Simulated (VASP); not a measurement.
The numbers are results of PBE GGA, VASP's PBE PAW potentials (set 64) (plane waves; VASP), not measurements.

The input files of a VASP run:

**INCAR**
```
# general
SYSTEM   =  InGaP2
PREC     =  Accurate
ENCUT    =  400
LREAL    =  .FALSE.
LASPH    =  .TRUE.

# electronic loop
EDIFF    =  1E-6
NELM     =  100
ALGO     =  Normal
LMAXMIX  =  4

# smearing
ISMEAR   =  0
SIGMA    =  0.05

# functional
GGA      =  PE

# ions
IBRION   =  2
NSW      =  60
ISIF     =  3
EDIFFG   =  -0.02

# output
LWAVE    =  .FALSE.
LCHARG   =  .FALSE.
```

File POSCAR:
```
InGaP2
1.0
  2.0264563835   1.1699755227   6.6268735333
 -2.0264563835   1.1699755227   6.6268735333
  0.0000000000  -2.3399500469   6.6268735335
In Ga P
1 1 2
Cartesian
 -0.0000000000   0.0000004995   9.9462078166
 -0.0000000000   0.0000000002   0.0042707609
 -0.0000000000   0.0000001194   2.3770368016
 -0.0000000000   0.0000006290  12.5229422811
```

**KPOINTS**
```
K-points
0
Gamma
6 6 6
0 0 0
```

POTCAR, in this order: In_d Ga_d P (PBE.64 set). Program: vasp_std.

Output of the run:

### OSZICAR
```
       N       E                     dE             d eps       ncg     rms          rms(c)
DAV:   1     0.239795133789E+03    0.23980E+03   -0.15325E+04  1424   0.180E+03
DAV:   2     0.752222566065E+01   -0.23227E+03   -0.22808E+03  1462   0.396E+02
DAV:   3    -0.171780899731E+02   -0.24700E+02   -0.24341E+02  1738   0.132E+02
DAV:   4    -0.180275049812E+02   -0.84942E+00   -0.84817E+00  1718   0.263E+01
DAV:   5    -0.180612296469E+02   -0.33725E-01   -0.33718E-01  2020   0.462E+00    0.710E+00
DAV:   6    -0.174153995046E+02    0.64583E+00   -0.14971E+00  1976   0.166E+01    0.420E+00
DAV:   7    -0.173756947967E+02    0.39705E-01   -0.57261E-01  2204   0.451E+00    0.156E+00
DAV:   8    -0.173741875228E+02    0.15073E-02   -0.77331E-02  1864   0.341E+00    0.569E-01
DAV:   9    -0.173743736787E+02   -0.18616E-03   -0.96190E-03  2002   0.155E+00    0.201E-01
DAV:  10    -0.173746866440E+02   -0.31297E-03   -0.94780E-04  1714   0.235E-01    0.139E-01
DAV:  11    -0.173748820677E+02   -0.19542E-03   -0.44367E-04  1948   0.142E-01    0.605E-02
DAV:  12    -0.173748772037E+02    0.48640E-05   -0.37297E-05  1782   0.674E-02    0.254E-02
DAV:  13    -0.173748802351E+02   -0.30315E-05   -0.66978E-06  1464   0.166E-02    0.184E-02
DAV:  14    -0.173748813068E+02   -0.10717E-05   -0.11300E-06  1228   0.710E-03    0.999E-03
DAV:  15    -0.173748815185E+02   -0.21169E-06   -0.55449E-07  1148   0.657E-03
   1 F= -.17374882E+02 E0= -.17374882E+02  d E =-.173749E+02
       N       E                     dE             d eps       ncg     rms          rms(c)
DAV:   1    -0.173762904265E+02   -0.14091E-02   -0.51265E-02  2280   0.301E+00    0.239E-01
DAV:   2    -0.173752650483E+02    0.10254E-02   -0.32783E-03  1786   0.992E-01    0.964E-02
DAV:   3    -0.173750303534E+02    0.23469E-03   -0.65891E-04  1816   0.418E-01    0.399E-02
DAV:   4    -0.173750203227E+02    0.10031E-04   -0.83095E-05  1728   0.948E-02    0.281E-02
DAV:   5    -0.173750091021E+02    0.11221E-04   -0.79853E-06  1740   0.427E-02    0.792E-03
DAV:   6    -0.173750080302E+02    0.10719E-05   -0.21356E-06  1168   0.218E-02    0.205E-03
DAV:   7    -0.173750080875E+02   -0.57300E-07   -0.37311E-07   944   0.706E-03
   2 F= -.17375008E+02 E0= -.17375008E+02  d E =-.126569E-03
```

**OUTCAR**
```
------------------------ aborting loop because EDIFF is reached ----------------------------------------
  FORCE on cell =-STRESS in cart. coord.  units (eV):
  Direction    XX          YY          ZZ          XY          YZ          ZX
  --------------------------------------------------------------------------------------
  Total       -0.0350125     -0.0350125     -0.0068806      0.0000000     -0.0000000     -0.0000000
  in kB       -0.5938322     -0.5938322     -0.1166994      0.0000000     -0.0000000     -0.0000000
  external PRESSURE =      -0.4347879 kB  Pullay stress =       0.0000000 kB
  volume of cell :       94.46
      direct lattice vectors                 reciprocal lattice vectors
     2.027480258  1.170566657  6.633863199     0.246611526  0.142381225  0.050247235
    -2.027480258  1.170566657  6.633863199    -0.246611526  0.142381225  0.050247235
     0.000000000 -2.341132315  6.633863199     0.000000000 -0.284762449  0.050247257
 POSITION                                       TOTAL-FORCE (eV/Angst)
 -----------------------------------------------------------------------------------
      0.00000      0.00000      9.95866         0.000000      0.000000      0.013883
      0.00000      0.00000      0.00367         0.000000      0.000000      0.001440
      0.00000      0.00000      2.37958         0.000000     -0.000000     -0.002006
      0.00000      0.00000     12.53476         0.000000     -0.000000     -0.013317
 -----------------------------------------------------------------------------------
    total drift:                               -0.000000     -0.000007      0.000638
  FREE ENERGIE OF THE ION-ELECTRON SYSTEM (eV)
  ---------------------------------------------------
  free  energy   TOTEN  =       -17.3750080875 eV

  energy  without entropy=      -17.3750080875  energy(sigma->0) =      -17.37500809

 reached required accuracy - stopping structural energy minimisation
```
(Selected blocks of OUTCAR.)

File CONTCAR:
```
InGaP2
   1.00000000000000
     2.0274802579120341    1.1705666574642706    6.6338631990217101
    -2.0274802579120341    1.1705666574642706    6.6338631990217101
     0.0000000000000000   -2.3411323148714538    6.6338631990360861
  In              Ga              P
     1     1     2
Direct
     0.5003950356659741    0.5003950356659741    0.5003950356659741
     0.0001844688296479    0.0001844688296479    0.0001844688296479
     0.1195673749664906    0.1195673749664906    0.1195673749664906
     0.6298371205378851    0.6298371205378851    0.6298371205378851
```

The structure comes from a computed database's InGaP2 entry (R3m); how it stands against other phases isn't given here. This run relaxes it. Symmetry was kept, so distortions that lower it aren't found. The start is the result of an earlier pass.
